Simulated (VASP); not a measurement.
Calculation: TPSS meta-GGA, VASP's PBE PAW potentials (set 64) (plane waves; VASP).

The input files of a VASP run:

**KPOINTS**
```
Automatic mesh
0
Gamma
6 6 6
0 0 0
```

**INCAR**
```
! general
SYSTEM  = InSb
PREC    = Accurate
ENCUT   = 520
LREAL   = .False.   ! projection in real space or not
LASPH   = .True.   ! aspherical one-centre terms

! electronic loop
EDIFF   = 1E-6   ! SCF stop (eV)
NELM    = 100
ALGO    = Normal   ! blocked Davidson
LMAXMIX = 4
LMIXTAU = .True.

! smearing
ISMEAR  = 0   ! Gaussian
SIGMA   = 0.05

! functional
METAGGA = TPSS

! ions
IBRION  = 2
NSW     = 60
ISIF    = 3
EDIFFG  = -0.01   ! ionic stop

! output
LWAVE   = .False.
LCHARG  = .False.
```

File POSCAR:
```
InSb
1
    0.0000000000     3.2400000000     3.2400000000
    3.2400000000     0.0000000000     3.2400000000
    3.2400000000     3.2400000000     0.0000000000
In Sb
1 1
Direct
  0.0000000000   0.0000000000   0.0000000000
  0.2500000000   0.2500000000   0.2500000000
```

POTCAR, in this order: In_d Sb (PBE.64 set). Program: vasp_std.

What VASP printed:

OUTCAR:
```
 ion  position               nearest neighbor table
   1  0.000  0.000  0.000-   2 2.81   2 2.81   2 2.81   2 2.81
   2  0.250  0.250  0.250-   1 2.81   1 2.81   1 2.81   1 2.81
  LATTYP: Found a face centered cubic cell.
 ALAT       =     6.4800000000
 Subroutine PRICEL returns:
 Original cell was already a primitive cell.
 Subroutine GETGRP returns: Found 24 space group operations
The static configuration has the point symmetry T_d .
The dynamic configuration has the point symmetry T_d .
 Subroutine INISYM returns: Found 24 space group operations
 Subroutine IBZKPT returns following result:
 Found     16 irreducible k-points:

 Following reciprocal coordinates:
            Coordinates               Weight
  0.000000  0.000000  0.000000      1.000000
  0.166667  0.000000  0.000000      8.000000
  0.333333  0.000000  0.000000      8.000000
  0.500000  0.000000  0.000000      4.000000
  0.166667  0.166667  0.000000      6.000000
  0.333333  0.166667  0.000000     24.000000
  0.500000  0.166667  0.000000     24.000000
 -0.333333  0.166667  0.000000     24.000000
 -0.166667  0.166667  0.000000     12.000000
...
```

File OSZICAR:
```
...
DAV:   3    -0.253858353212E+02   -0.73056E+01   -0.71750E+01   546   0.868E+01
DAV:   4    -0.255691219851E+02   -0.18329E+00   -0.18320E+00   478   0.164E+01
DAV:   5    -0.255770011736E+02   -0.78792E-02   -0.78791E-02   608   0.286E+00    0.531E+00
DAV:   6    -0.227348944785E+02    0.28421E+01   -0.34567E+00   426   0.335E+01    0.231E+00
DAV:   7    -0.337261592614E+02   -0.10991E+02   -0.91189E+02   424   0.264E+04    0.332E+00
DAV:   8    -0.228632589841E+02    0.10863E+02   -0.22766E+01   434   0.100E+01    0.503E-01
DAV:   9    -0.229351453439E+02   -0.71886E-01   -0.44124E-01   501   0.179E+00    0.543E-01
DAV:  10    -0.229727289518E+02   -0.37584E-01   -0.81716E-02   431   0.114E+00    0.717E-01
DAV:  11    -0.229580544481E+02    0.14675E-01   -0.58401E-03   446   0.743E-01    0.486E-01
DAV:  12    -0.229777364496E+02   -0.19682E-01   -0.12058E-02   416   0.103E+00    0.360E-01
DAV:  13    -0.229780414018E+02   -0.30495E-03   -0.28570E-04   536   0.160E-01    0.344E-01
DAV:  14    -0.229779372647E+02    0.10414E-03   -0.31331E-05   481   0.454E-02    0.354E-01
DAV:  15    -0.229797039080E+02   -0.17666E-02   -0.30650E-03   421   0.382E-01    0.978E-02
DAV:  16    -0.229797643339E+02   -0.60426E-04   -0.69589E-05   541   0.734E-02    0.827E-02
DAV:  17    -0.229797826497E+02   -0.18316E-04   -0.73593E-05   421   0.790E-02    0.471E-02
DAV:  18    -0.229798443721E+02   -0.61722E-04   -0.13146E-04   441   0.134E-01    0.264E-02
DAV:  19    -0.229798362960E+02    0.80760E-05   -0.24631E-05   451   0.749E-02    0.238E-02
DAV:  20    -0.229798555738E+02   -0.19278E-04   -0.64887E-06   436   0.275E-02    0.202E-02
DAV:  21    -0.229798520011E+02    0.35727E-05   -0.41336E-06   496   0.250E-02    0.587E-03
DAV:  22    -0.229798558556E+02   -0.38546E-05   -0.79750E-07   346   0.991E-03    0.464E-03
DAV:  23    -0.229798555471E+02    0.30851E-06   -0.97260E-08   223   0.424E-03
   1 F= -.22979856E+02 E0= -.22979671E+02  d E =-.229799E+02
       N       E                     dE             d eps       ncg     rms          rms(c)
DAV:   1    -0.237779749603E+02   -0.79812E+00   -0.23186E+01   521   0.105E+02    0.522E+00
DAV:   2    -0.231176009926E+02    0.66037E+00   -0.14120E+00   516   0.260E+01    0.204E+00
DAV:   3    -0.229934804189E+02    0.12412E+00   -0.36728E-01   511   0.123E+01    0.658E-01
DAV:   4    -0.229480500563E+02    0.45430E-01   -0.58539E+00   416   0.205E+02    0.291E-01
DAV:   5    -0.230037400674E+02   -0.55690E-01   -0.14617E-01   416   0.530E+00    0.184E-01
DAV:   6    -0.229938338090E+02    0.99063E-02   -0.63575E-03   524   0.120E+00    0.169E-01
DAV:   7    -0.230043511889E+02   -0.10517E-01   -0.62538E-03   416   0.119E+00    0.465E-02
DAV:   8    -0.230045501265E+02   -0.19894E-03   -0.51920E-04   436   0.324E-01    0.253E-02
DAV:   9    -0.478968315654E+06   -0.47895E+06   -0.46797E+06   688   0.133E+03    0.118E+02
DAV:  10     0.116138818717E+02    0.47898E+06   -0.14085E+04   431   0.615E+02    0.129E+02
DAV:  11    -0.202321407817E+02   -0.31846E+02   -0.28631E+02   541   0.711E+01    0.175E+01
DAV:  12    -0.230666106159E+02   -0.28345E+01   -0.19259E+01   534   0.234E+01    0.473E+00
DAV:  13    -0.229759655684E+02    0.90645E-01   -0.14934E+00   486   0.136E+01    0.228E+00
DAV:  14    -0.229636228777E+02    0.12343E-01   -0.13463E-01   529   0.409E+00    0.144E+00
DAV:  15    -0.229947740522E+02   -0.31151E-01   -0.28032E-02   456   0.216E+00    0.115E+00
DAV:  16    -0.230045907378E+02   -0.98167E-02   -0.36970E-03   436   0.780E-01    0.104E+00
DAV:  17    -0.230032603665E+02    0.13304E-02   -0.21984E-03   431   0.691E-01    0.656E-01
DAV:  18    -0.230039505633E+02   -0.69020E-03   -0.33578E-03   416   0.651E-01    0.414E-01
DAV:  19    -0.230020448697E+02    0.19057E-02   -0.77385E-04   416   0.361E-01    0.335E-01
DAV:  20    -0.229842316755E+02    0.17813E-01   -0.12059E+02   416   0.426E+03    0.271E-01
DAV:  21    -0.230045039081E+02   -0.20272E-01   -0.11642E-01   416   0.405E+00    0.229E-01
DAV:  22    -0.230044614036E+02    0.42505E-04   -0.15996E-04   476   0.158E-01    0.102E-01
DAV:  23    -0.230049158428E+02   -0.45444E-03   -0.92022E-05   416   0.113E-01    0.504E-02
DAV:  24    -0.230049418655E+02   -0.26023E-04   -0.15483E-05   441   0.388E-02    0.426E-02
DAV:  25    -0.230049321168E+02    0.97487E-05   -0.12680E-05   426   0.479E-02    0.433E-02
DAV:  26    -0.230049016269E+02    0.30490E-04   -0.52221E-06   426   0.279E-02    0.435E-02
DAV:  27    -0.230048771612E+02    0.24466E-04   -0.33566E-06   411   0.199E-02    0.443E-02
DAV:  28    -0.230048581666E+02    0.18995E-04   -0.18585E-06   418   0.158E-02    0.445E-02
DAV:  29    -0.230048304893E+02    0.27677E-04   -0.80423E-06   416   0.281E-02    0.449E-02
DAV:  30    -0.230048224873E+02    0.80020E-05   -0.11559E-06   388   0.124E-02    0.453E-02
DAV:  31    -0.230048170989E+02    0.53884E-05   -0.13197E-06   408   0.127E-02    0.460E-02
DAV:  32    -0.230048160530E+02    0.10459E-05    0.15066E-07   303   0.396E-03    0.462E-02
DAV:  33    -0.230048158785E+02    0.17454E-06    0.22310E-07   223   0.221E-03
   2 F= -.23004816E+02 E0= -.23004637E+02  d E =-.249603E-01
       N       E                     dE             d eps       ncg     rms          rms(c)
DAV:   1    -0.230582399779E+02   -0.53424E-01   -0.13487E+00   521   0.227E+01    0.134E+00
DAV:   2    -0.230136933038E+02    0.44547E-01   -0.10355E-01   511   0.745E+00    0.492E-01
DAV:   3    -0.230071397521E+02    0.65536E-02   -0.18431E-02   511   0.279E+00    0.113E-01
DAV:   4    -0.229612669650E+02    0.45873E-01   -0.42079E+02   416   0.146E+04    0.495E-02
DAV:   5    -0.230075918034E+02   -0.46325E-01   -0.12403E-01   416   0.440E+00    0.313E-02
DAV:   6    -0.229918150916E+02    0.15777E-01   -0.47975E+01   416   0.167E+03    0.317E-02
DAV:   7    -0.230074542028E+02   -0.15639E-01   -0.11968E-01   416   0.416E+00    0.382E-02
DAV:   8    -0.229969279442E+02    0.10526E-01   -0.68883E-03   416   0.131E+00    0.931E-02
DAV:   9    -0.230012111292E+02   -0.42832E-02   -0.59018E-04   416   0.388E-01    0.703E-02
DAV:  10    -0.230022987911E+02   -0.10877E-02   -0.13303E-04   446   0.157E-01    0.667E-02
DAV:  11    -0.230071819064E+02   -0.48831E-02   -0.34423E-03   416   0.892E-01    0.183E-01
DAV:  12    -0.230074839109E+02   -0.30200E-03   -0.40394E-04   416   0.195E-01    0.116E-01
DAV:  13    -0.230072938787E+02    0.19003E-03   -0.11688E-03   426   0.336E-01    0.469E-02
DAV:  14    -0.230069681812E+02    0.32570E-03   -0.40249E-04   461   0.185E-01    0.339E-02
DAV:  15    -0.230069004821E+02    0.67699E-04   -0.98311E-06   486   0.403E-02    0.366E-02
DAV:  16    -0.230063082348E+02    0.59225E-03   -0.92314E-04   416   0.246E-01    0.341E-02
DAV:  17    -0.230059215538E+02    0.38668E-03   -0.22945E-04   471   0.158E-01    0.331E-02
DAV:  18    -0.230059013309E+02    0.20223E-04   -0.37846E-06   496   0.260E-02    0.331E-02
DAV:  19    -0.230057610892E+02    0.14024E-03   -0.68498E-06   446   0.194E-02    0.337E-02
DAV:  20    -0.230054900971E+02    0.27099E-03   -0.64943E-05   431   0.718E-02    0.385E-02
DAV:  21    -0.230053768763E+02    0.11322E-03   -0.49549E-06   496   0.192E-02    0.396E-02
DAV:  22    -0.230054402303E+02   -0.63354E-04   -0.17567E-06   389   0.129E-02    0.391E-02
DAV:  23    -0.230056443425E+02   -0.20411E-03   -0.11365E-05   416   0.262E-02    0.373E-02
DAV:  24    -0.230060204428E+02   -0.37610E-03   -0.87514E-05   431   0.665E-02    0.323E-02
DAV:  25    -0.230067186695E+02   -0.69823E-03   -0.48946E-04   416   0.156E-01    0.230E-02
DAV:  26    -0.230071748434E+02   -0.45617E-03   -0.36522E-04   466   0.143E-01    0.153E-02
DAV:  27    -0.230073973970E+02   -0.22255E-03   -0.10624E-04   446   0.802E-02    0.119E-02
DAV:  28    -0.230074833049E+02   -0.85908E-04   -0.17158E-05   461   0.356E-02    0.108E-02
DAV:  29    -0.230076467967E+02   -0.16349E-03   -0.30697E-04   421   0.117E-01    0.567E-03
DAV:  30    -0.230076682473E+02   -0.21451E-04   -0.60737E-05   476   0.603E-02    0.217E-03
DAV:  31    -0.230076689326E+02   -0.68528E-06   -0.93391E-07   402   0.101E-02
   3 F= -.23007669E+02 E0= -.23007490E+02  d E =-.278134E-01
```

File OUTCAR:
```
------------------------ aborting loop because EDIFF is reached ----------------------------------------
  FORCE on cell =-STRESS in cart. coord.  units (eV):
  Direction    XX          YY          ZZ          XY          YZ          ZX
  --------------------------------------------------------------------------------------
  Total        0.0004793      0.0004793      0.0004793      0.0000000      0.0000000      0.0000000
  in kB        0.0106813      0.0106813      0.0106813      0.0000000      0.0000000      0.0000000
  external PRESSURE =       0.0106813 kB  Pullay stress =       0.0000000 kB
  volume of cell :       71.89
      direct lattice vectors                 reciprocal lattice vectors
     0.000000000  3.300288165  3.300288165    -0.151501922  0.151501922  0.151501922
     3.300288165  0.000000000  3.300288165     0.151501922 -0.151501922  0.151501922
     3.300288165  3.300288165  0.000000000     0.151501922  0.151501922 -0.151501922
  FREE ENERGIE OF THE ION-ELECTRON SYSTEM (eV)
  ---------------------------------------------------
  free  energy   TOTEN  =       -23.0076689326 eV

  energy  without entropy=      -23.0073118439  energy(sigma->0) =      -23.00749039

 reached required accuracy - stopping structural energy minimisation
```
(Selected blocks of OUTCAR.)

CONTCAR:
```
InSb
   1.00000000000000
     0.0000000000000000    3.3002881650309450    3.3002881650309450
     3.3002881650309450    0.0000000000000000    3.3002881650309450
     3.3002881650309450    3.3002881650309450    0.0000000000000000
  In              Sb
     1     1
Direct
     0.0000000000000000    0.0000000000000000    0.0000000000000000
     0.2500000000000000    0.2500000000000000    0.2500000000000000
```

### OUTCAR
```
 val. band max:        4.5158328283   @ k =   0.0000   0.0000   0.0000

 cond. band min:       5.0374889196   @ k =   0.5000   0.0000   0.0000


 Fermi energy:         4.5310605231

 k-point     1 :       0.0000    0.0000    0.0000
  band No.  band energies     occupation
      1     -10.0564      2.00000
      2     -10.0564      2.00000
      3     -10.0564      2.00000
      4      -9.9818      2.00000
      5      -9.9818      2.00000
      6      -5.9722      2.00000
      7       4.1453      2.00000
      8       4.5158      1.33334
      9       4.5158      1.33334
     10       4.5158      1.33332
     11       7.5516      0.00000
     12       7.5516      0.00000
     13       7.5516      0.00000

 k-point     2 :       0.1667    0.0000    0.0000
  band No.  band energies     occupation
      1     -10.0659      2.00000
      2     -10.0518      2.00000
      3     -10.0518      2.00000
      4      -9.9821      2.00000
      5      -9.9821      2.00000
      6      -5.7391      2.00000
      7       2.0729      2.00000
      8       4.2074      2.00000
      9       4.2074      2.00000
     10       5.4296      0.00000
     11       7.9802      0.00000
     12       7.9802      0.00000
     13       8.2346      0.00000

 k-point     3 :       0.3333    0.0000    0.0000
  band No.  band energies     occupation
      1     -10.0851      2.00000
      2     -10.0437      2.00000
      3     -10.0437      2.00000
      4      -9.9814      2.00000
      5      -9.9814      2.00000
      6      -5.1417      2.00000
      7       0.0368      2.00000
      8       3.7567      2.00000
      9       3.7567      2.00000
     10       5.1914      0.00000
     11       8.3848      0.00000
     12       8.3848      0.00000
     13      10.2714      0.00000

 k-point     4 :       0.5000    0.0000    0.0000
  band No.  band energies     occupation
      1     -10.0944      2.00000
      2     -10.0403      2.00000
      3     -10.0403      2.00000
...
```

Energy and stress use the plane-wave basis of the starting cell. Unless said otherwise, spin-orbit coupling is left out, though it shifts the bands of the heavy elements here.

The compound is InSb in the zinc blende structure. This run relaxes it. Symmetry was kept, so distortions that lower it aren't found. The printed band edges don't enclose a gap: the threefold level at Γ (bands 8 to 10) is only partly filled, so InSb comes out with zero gap here, though the real crystal is a narrow-gap semiconductor.
